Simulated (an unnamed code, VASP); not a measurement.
**Cross-check of Te2Pt between VASP and the unnamed code**

One calculation is typed for both programs; each brings its own data sets. How far apart do they land? The cell is taken from a series of runs on this material, whose earlier steps may have relaxed, scaled, displaced or heated it; both programs get it as it stands.

Program: the unnamed code. Level of theory: plane waves, with VASP 6.6.1 beside it; PBE. Results are calculated unless marked as measured.

## (1) The starting structure

The cell holds 3 atoms: 1 Pt and 2 Te. Its edges and angles: a = 3.826 Å, b = 3.826 Å, c = 31.000 Å, α = 90.0°, β = 90.0°, γ = 120.0°. Vacuum lies along c.

As a file:

```
Pt Te
1.0
     3.82551    0.00000    0.00000
    -1.91275    3.31299    0.00000
     0.00000    0.00000   31.00000
Pt Te
1 2
Direct
  0.33333 0.66667 0.32258
  0.66667 0.33333 0.37376
  0.66667 0.33333 0.27140
```

## (2) VASP: zone-centre phonons, PBE

Second derivatives magnify differences that forces hide, and they need a tight electronic threshold.

Lines of VASP's logs that name or quote its potential files are left out.

INCAR reads:

```
SYSTEM = Te2Pt
PREC = Accurate
ENCUT = 500
EDIFF = 1E-08
NELM = 120
ISMEAR = 1
SIGMA = 0.2
LREAL = .FALSE.
ALGO = Normal
GGA = PE
NBANDS = 17
LASPH = .TRUE.
LORBIT = 11
LWAVE = .FALSE.
LCHARG = .FALSE.
ISIF = 2
IBRION = 8
GGA_COMPAT = .FALSE.
NELMDL = -8
KPAR = 2
```

POSCAR reads:

```
Te2Pt
1.0
    3.8255058244      0.0000000000      0.0000000000
   -1.9127529122      3.3129852263      0.0000000000
    0.0000000000      0.0000000000     31.0000000000
Pt Te
1 2
Direct
    0.3333333333      0.6666666667      0.3225806452
    0.6666666666      0.3333333334      0.3737571729
    0.6666666666      0.3333333334      0.2714041175
```

KPOINTS reads:

```
Automatic mesh
0
Gamma
12 12 1
0 0 0
```

Potentials, in the order of the species: Pt and Te (PBE family, release 64).

Run with:

```console
> mpirun -np 2 vasp_std
```

Numbers of over 12 decimals in the logs are rounded to 6 here.

The program printed:

```text
[banner, memory and clock lines left out]
running    2 mpi-ranks, on    1 nodes
 distrk:  each k-point on    1 cores,    2 groups
 distr:  one band on    1 cores,    1 groups

 POSCAR found type information on POSCAR PtTe
 POSCAR found :  2 types and       3 ions
 LDA part: xc-table for (Slater+PW92), standard interpolation
 POSCAR, INCAR and KPOINTS ok, starting setup
 FFT: planning ... GRIDC
 FFT: planning ... GRID_SOFT
 FFT: planning ... GRID
 WAVECAR not read
 entering main loop
       N       E                     dE             d eps       ncg     rms          rms(c)
DAV:   1     0.158972680858E+03    0.15897E+03   -0.63425E+03   646   0.862E+02
DAV:   2     0.454632730055E+01   -0.15443E+03   -0.14611E+03  1061   0.145E+02
DAV:   3    -0.125598348284E+02   -0.17106E+02   -0.16925E+02   808   0.602E+01
DAV:   4    -0.129103486077E+02   -0.35051E+00   -0.34964E+00   916   0.101E+01
DAV:   5    -0.129165337515E+02   -0.61851E-02   -0.61845E-02  1043   0.132E+00
DAV:   6    -0.129166049470E+02   -0.71196E-04   -0.71194E-04   948   0.103E-01
DAV:   7    -0.129166080823E+02   -0.31353E-05   -0.31352E-05  1030   0.188E-02
DAV:   8    -0.129166081470E+02   -0.64683E-07   -0.64898E-07   959   0.215E-03    0.134E+01
DAV:   9    -0.126852294015E+02    0.23138E+00   -0.14525E+00   657   0.947E+00    0.822E+00
DAV:  10    -0.127266063958E+02   -0.41377E-01   -0.13355E+00   754   0.975E+00    0.274E+00
DAV:  11    -0.125693262684E+02    0.15728E+00   -0.53240E-01   703   0.618E+00    0.418E-01
DAV:  12    -0.125719582701E+02   -0.26320E-02   -0.40588E-02   836   0.118E+00    0.295E-01
DAV:  13    -0.125713029462E+02    0.65532E-03   -0.20771E-03   824   0.356E-01    0.151E-01
DAV:  14    -0.125712646870E+02    0.38259E-04   -0.11872E-04   890   0.666E-02    0.788E-02
[...]
DAV:  26    -0.125713864137E+02   -0.17078E-06   -0.51321E-09   615   0.478E-04    0.288E-04
DAV:  27    -0.125713864669E+02   -0.53143E-07   -0.21352E-10   668   0.151E-04    0.809E-05
DAV:  28    -0.125713866250E+02   -0.15809E-06   -0.27763E-09   640   0.305E-04    0.214E-04
DAV:  29    -0.125713866490E+02   -0.24009E-07    0.13005E-10   665   0.136E-04    0.107E-04
DAV:  30    -0.125713866805E+02   -0.31489E-07   -0.78316E-11   644   0.128E-04    0.402E-05
DAV:  31    -0.125713866923E+02   -0.11852E-07    0.36140E-10   657   0.330E-05    0.128E-05
DAV:  32    -0.125713867041E+02   -0.11765E-07    0.32397E-10   508   0.312E-05    0.325E-05
DAV:  33    -0.125713867046E+02   -0.53592E-09    0.40035E-10   601   0.117E-05
   1 F= -.12571387E+02 E0= -.12569630E+02  d E =-.527158E-02
 Linear response reoptimize wavefunctions to high precision
DAV:   1    -0.125713867054E+02   -0.77875E-09    0.40813E-10   510   0.571E-06
DAV:   2    -0.125713867055E+02   -0.86402E-10    0.40230E-10   562   0.168E-06
 Linear response DOF=           4
 Linear response progress:
  Degree of freedom:   1/  4
       N       E                     dE             d eps       ncg     rms          rms(c)
RMM:   1    -0.258639383015E+00   -0.25864E+00   -0.27460E-01  4560   0.327E+00
RMM:   2    -0.254336486817E+00    0.43029E-02   -0.62616E-03  3866   0.462E-01    0.165E-01
RMM:   3    -0.254464197591E+00   -0.12771E-03   -0.28255E-04  3844   0.107E-01    0.101E-01
RMM:   4    -0.255104583756E+00   -0.64039E-03   -0.43770E-04  3972   0.117E-01    0.184E-02
RMM:   5    -0.255039010923E+00    0.65573E-04   -0.24314E-05  4012   0.310E-02    0.797E-03
RMM:   6    -0.255024091597E+00    0.14919E-04   -0.41585E-06  4089   0.107E-02    0.170E-03
RMM:   7    -0.255011990260E+00    0.12101E-04   -0.38208E-06  4272   0.473E-03    0.102E-03
RMM:   8    -0.255001937494E+00    0.10053E-04   -0.36184E-06  4190   0.151E-03    0.213E-04
RMM:   9    -0.255000490528E+00    0.14470E-05   -0.11036E-07  4482   0.410E-04    0.122E-04
RMM:  11    -0.255000380077E+00   -0.34081E-06   -0.58818E-08  4599   0.500E-05    0.130E-05
RMM:  12    -0.255000586561E+00   -0.20648E-06   -0.26543E-08  4451   0.223E-05    0.464E-06
RMM:  13    -0.255000621964E+00   -0.35403E-07   -0.91174E-09  4497   0.137E-05    0.162E-06
RMM:  14    -0.255000610953E+00    0.11011E-07   -0.13622E-08  4328   0.459E-06    0.684E-07
RMM:  15    -0.255000609027E+00    0.19268E-08    0.92410E-10  3282   0.257E-06    0.258E-07
 first order change of Fermi-energy   0.13383E-03
 force on displaced ion       1 direction 1 :  -6.170  -0.003   0.000
 Linear response progress:
  Degree of freedom:   2/  4
       N       E                     dE             d eps       ncg     rms          rms(c)
RMM:   1    -0.288644584159E+00   -0.28864E+00   -0.26243E-01  1217   0.321E+00
RMM:   2    -0.283581589434E+00    0.50630E-02   -0.64276E-03  1015   0.495E-01    0.207E-01
RMM:   3    -0.283762946055E+00   -0.18136E-03   -0.70390E-04  1122   0.126E-01    0.124E-01
RMM:   4    -0.283767702188E+00   -0.47561E-05   -0.39097E-04  1114   0.770E-02    0.872E-02
RMM:   5    -0.284076691922E+00   -0.30899E-03   -0.15119E-04  1128   0.630E-02    0.772E-03
RMM:   6    -0.284070640970E+00    0.60510E-05   -0.37540E-06  1120   0.118E-02    0.553E-03
RMM:   7    -0.284044584082E+00    0.26057E-04   -0.24209E-06  1115   0.825E-03    0.148E-03
RMM:   8    -0.284049924743E+00   -0.53407E-05   -0.36610E-07  1122   0.336E-03    0.940E-04
RMM:   9    -0.284045625970E+00    0.42988E-05   -0.68952E-08  1145   0.116E-03    0.403E-04
RMM:  10    -0.284045373548E+00    0.25242E-06   -0.13998E-08  1138   0.560E-04    0.143E-04
RMM:  11    -0.284045854329E+00   -0.48078E-06   -0.99607E-09  1159   0.313E-04    0.456E-05
RMM:  12    -0.284045932324E+00   -0.77995E-07   -0.44373E-09  1198   0.849E-05    0.357E-05
RMM:  13    -0.284046036637E+00   -0.10431E-06    0.15112E-07  1232   0.168E-04    0.404E-05
RMM:  14    -0.284045999014E+00    0.37623E-07   -0.22348E-07  1195   0.612E-05    0.299E-05
RMM:  15    -0.284045973149E+00    0.25865E-07    0.10110E-07  1217   0.579E-05    0.911E-06
RMM:  16    -0.284045974692E+00   -0.15430E-08   -0.25860E-08  1216   0.325E-05    0.495E-06
 first order change of Fermi-energy  -0.16328E-03
 force on displaced ion       1 direction 3 :  -0.000  -0.000  -5.002
 Linear response progress:
  Degree of freedom:   3/  4
       N       E                     dE             d eps       ncg     rms          rms(c)
RMM:   1    -0.403828135220E-01   -0.40383E-01    0.28261E-02  6189   0.103E+00
RMM:   2    -0.398885424893E-01    0.49427E-03   -0.17994E-03  4100   0.217E-01    0.745E-02
RMM:   3    -0.398047365207E-01    0.83806E-04   -0.12743E-04  4093   0.585E-02    0.473E-02
RMM:   4    -0.397312338929E-01    0.73503E-04   -0.37614E-05  4287   0.275E-02    0.148E-02
RMM:   5    -0.397129343252E-01    0.18300E-04   -0.49608E-06  4443   0.837E-03    0.443E-03
RMM:   6    -0.397112340250E-01    0.17003E-05    0.98034E-08  4471   0.330E-03    0.233E-03
RMM:   7    -0.397108225589E-01    0.41147E-06    0.76521E-07  4467   0.138E-03    0.110E-03
RMM:   8    -0.397104900947E-01    0.33246E-06    0.63290E-07  4504   0.529E-04    0.184E-04
RMM:   9    -0.397104881965E-01    0.18982E-08    0.56295E-08  4543   0.285E-04    0.810E-05
 first order change of Fermi-energy   0.12211E-04
 force on displaced ion       2 direction 1 :  -3.453  -0.000  -0.004
 Linear response progress:
  Degree of freedom:   4/  4
       N       E                     dE             d eps       ncg     rms          rms(c)
RMM:   1    -0.771811905289E-01   -0.77181E-01    0.36529E-02  1499   0.103E+00
RMM:   2    -0.769193263732E-01    0.26186E-03   -0.17324E-03  1042   0.226E-01    0.195E-01
RMM:   3    -0.767806141620E-01    0.13871E-03   -0.33678E-04  1131   0.861E-02    0.123E-01
RMM:   4    -0.767637323919E-01    0.16882E-04   -0.37782E-04  1152   0.745E-02    0.876E-02
RMM:   5    -0.766143258798E-01    0.14941E-03   -0.10011E-04  1141   0.420E-02    0.159E-02
RMM:   6    -0.766116439386E-01    0.26819E-05   -0.39753E-06  1125   0.108E-02    0.116E-02
RMM:   7    -0.766160051992E-01   -0.43613E-05   -0.24087E-06  1142   0.899E-03    0.522E-03
RMM:   8    -0.766149819511E-01    0.10232E-05   -0.88344E-07  1150   0.475E-03    0.960E-04
RMM:   9    -0.766155622284E-01   -0.58028E-06   -0.69852E-08  1151   0.114E-03    0.567E-04
RMM:  10    -0.766165649489E-01   -0.10027E-05   -0.67798E-08  1158   0.561E-04    0.278E-04
RMM:  11    -0.766174953861E-01   -0.93044E-06   -0.67857E-08  1170   0.279E-04    0.138E-04
RMM:  12    -0.766190626920E-01   -0.15673E-05   -0.35463E-08  1172   0.316E-04    0.864E-05
RMM:  13    -0.766194733574E-01   -0.41067E-06   -0.21823E-07  1199   0.121E-04    0.717E-05
RMM:  14    -0.766204338065E-01   -0.96045E-06   -0.65113E-08  1196   0.187E-04    0.368E-05
RMM:  15    -0.766205085352E-01   -0.74729E-07   -0.13091E-08  1222   0.744E-05    0.198E-05
RMM:  16    -0.766205201452E-01   -0.11610E-07   -0.93462E-08  1218   0.398E-05    0.911E-06
RMM:  17    -0.766205268679E-01   -0.67227E-08   -0.87661E-09  1235   0.358E-05    0.925E-06
 first order change of Fermi-energy  -0.95151E+00
 force on displaced ion       2 direction 3 :  -0.000   0.000  -6.465
 Linear response finished
```

From OUTCAR (step 2):

```text
ion  position               nearest neighbor table
   1  0.333  0.667  0.323-   2 2.72   3 2.72   2 2.72   3 2.72   2 2.72   3 2.72
   2  0.667  0.333  0.374-   1 2.72   1 2.72   1 2.72   3 3.17
   3  0.667  0.333  0.271-   1 2.72   1 2.72   1 2.72   2 3.17

  LATTYP: Found a hexagonal cell.
 ALAT       =     3.8255058244
 C/A-ratio  =     8.1035035425

 Subroutine GETGRP returns: Found 12 space group operations
 (whereof  6 operations were pure point group operations)

The static configuration has the point symmetry C_3v.
 The point group associated with its full space group is D_3h.

 Found     19 irreducible k-points:

   k-points           NKPTS =     19   k-points in BZ     NKDIM =     19   number of bands    NBANDS=     17

   dimension x,y,z NGX =    28 NGY =   28 NGZ =  240
   dimension x,y,z NGXF=    56 NGYF=   56 NGZF=  480

   ENCUT  =  500.0 eV  36.75 Ry    6.06 a.u.   6.97  6.97 56.52*2*pi/ulx,y,z

   NELECT =      22.0000    total number of electrons

 k-points in reciprocal lattice and weights: Automatic mesh
   0.00000000  0.00000000  0.00000000       0.007
   0.08333333 -0.00000000  0.00000000       0.042
   0.16666667 -0.00000000  0.00000000       0.042
   0.25000000 -0.00000000  0.00000000       0.042
   0.33333333 -0.00000000  0.00000000       0.042
   0.41666667 -0.00000000  0.00000000       0.042
   0.50000000 -0.00000000  0.00000000       0.021
   0.08333333  0.08333333  0.00000000       0.042
   0.16666667  0.08333333  0.00000000       0.083
[...]
0.33333333  0.25000000  0.00000000       0.083
   0.33333333  0.33333333  0.00000000       0.014

 average (electrostatic) potential at core
       1 -76.2279       2 -97.0742       3 -97.0742

  Total        0.8959948      0.8959948     -0.0758707      0.0000000      0.0000000     -0.0000000
  in kB        3.6538104      3.6538104     -0.3093959      0.0000000      0.0000000     -0.0000000
  external PRESSURE =       2.3327417 kB  Pullay stress =       0.0000000 kB

  energy-cutoff  :      500.00
  volume of cell :      392.89
      direct lattice vectors                 reciprocal lattice vectors
     3.825505824  0.000000000  0.000000000     0.261403340  0.150921289  0.000000000
    -1.912752912  3.312985226  0.000000000     0.000000000  0.301842578  0.000000000
     0.000000000  0.000000000 31.000000000     0.000000000  0.000000000  0.032258065

 POSITION                                       TOTAL-FORCE (eV/Angst)
 -----------------------------------------------------------------------------------
     -0.00000      2.20866     10.00000        -0.000000      0.000000      0.000000
      1.91275      1.10433     11.58647        -0.000000     -0.000000     -0.019579
      1.91275      1.10433      8.41353         0.000000     -0.000000      0.019579
 -----------------------------------------------------------------------------------
    total drift:                                0.000001     -0.000000      0.000015

 Eigenvectors and eigenvalues of the dynamical matrix
 ----------------------------------------------------

   1 f  =    4.468774 THz    28.078138 2PiTHz  149.062269 cm-1    18.481358 meV
             X         Y         Z           dx          dy          dz
     -0.000000  2.208657 10.000000    -0.000000    0.000000    0.000000
      1.912753  1.104328 11.586472     0.000000    0.000000   -0.707107
      1.912753  1.104328  8.413528    -0.000000   -0.000000    0.707107

   2 f  =    3.693670 THz    23.208013 2PiTHz  123.207566 cm-1    15.275784 meV
             X         Y         Z           dx          dy          dz
     -0.000000  2.208657 10.000000     0.000000    0.752689   -0.000000
      1.912753  1.104328 11.586472    -0.000000   -0.465542    0.000000
      1.912753  1.104328  8.413528    -0.000000   -0.465542    0.000000

   3 f  =    3.693670 THz    23.208013 2PiTHz  123.207566 cm-1    15.275784 meV
             X         Y         Z           dx          dy          dz
     -0.000000  2.208657 10.000000     0.752689   -0.000000   -0.000000
      1.912753  1.104328 11.586472    -0.465542    0.000000    0.000000
      1.912753  1.104328  8.413528    -0.465542    0.000000   -0.000000

   4 f  =    3.325822 THz    20.896758 2PiTHz  110.937491 cm-1    13.754490 meV
             X         Y         Z           dx          dy          dz
     -0.000000  2.208657 10.000000    -0.000000    0.000000    0.752679
      1.912753  1.104328 11.586472    -0.000000    0.000000   -0.465551
      1.912753  1.104328  8.413528    -0.000000   -0.000000   -0.465551

   5 f  =    2.704137 THz    16.990596 2PiTHz   90.200311 cm-1    11.183408 meV
             X         Y         Z           dx          dy          dz
     -0.000000  2.208657 10.000000     0.000000    0.000000    0.000000
      1.912753  1.104328 11.586472    -0.000003   -0.707107    0.000000
      1.912753  1.104328  8.413528     0.000003    0.707107    0.000000

   6 f  =    2.704137 THz    16.990596 2PiTHz   90.200311 cm-1    11.183408 meV
             X         Y         Z           dx          dy          dz
     -0.000000  2.208657 10.000000    -0.000000   -0.000000   -0.000000
      1.912753  1.104328 11.586472     0.707107   -0.000003    0.000000
      1.912753  1.104328  8.413528    -0.707107    0.000003    0.000000

   7 f/i=    0.000782 THz     0.004915 2PiTHz    0.026091 cm-1     0.003235 meV
             X         Y         Z           dx          dy          dz
     -0.000000  2.208657 10.000000    -0.000000    0.000000    0.658388
      1.912753  1.104328 11.586472    -0.000000    0.000000    0.532224
      1.912753  1.104328  8.413528    -0.000000    0.000000    0.532224

   8 f/i=    0.000812 THz     0.005102 2PiTHz    0.027085 cm-1     0.003358 meV
             X         Y         Z           dx          dy          dz
     -0.000000  2.208657 10.000000     0.013478   -0.658238    0.000000
      1.912753  1.104328 11.586472     0.010896   -0.532120    0.000000
      1.912753  1.104328  8.413528     0.010896   -0.532120    0.000000

   9 f/i=    0.000812 THz     0.005102 2PiTHz    0.027085 cm-1     0.003358 meV
             X         Y         Z           dx          dy          dz
     -0.000000  2.208657 10.000000    -0.658238   -0.013478    0.000000
      1.912753  1.104328 11.586472    -0.532120   -0.010896    0.000000
      1.912753  1.104328  8.413528    -0.532120   -0.010896    0.000000

 ELASTIC MODULI CONTR FROM IONIC RELAXATION (kBar)
 Direction    XX          YY          ZZ          XY          YZ          ZX
 --------------------------------------------------------------------------------
 XX        -143.0524    -75.5043   -153.0315     -0.0000     -0.0000     -0.0000
 YY         -75.5043   -143.0524   -153.0315     -0.0000     -0.0000     -0.0000
 ZZ        -153.0315   -153.0315   -214.3027     -0.0000     -0.0000     -0.0000
 XY          -0.0000     -0.0000     -0.0000    -33.7741     -0.0000     -0.0000
 YZ           0.0000     -0.0000     -0.0000     -0.0000    -71.7284     -0.0000
 ZX          -0.0000     -0.0000     -0.0000     -0.0000     -0.0000    -70.2334
 --------------------------------------------------------------------------------
```

(Continued in part 2 of 2.)

[Lines on the potential files, build, host, timing and source positions are cut from VASP's logs without a mark.]

[Logs are printed without paths, hosts, clocks, repeated set-up lines and the standing remarks that a program may print on its own settings, such as how far it seeks lower states.]

[Hosts, paths, dates, database ids (printed as entryN), source tags and the programs' standing remarks are cut or masked in the printed files.]

[VASP runs that did not converge can be left out without a line of their own.]
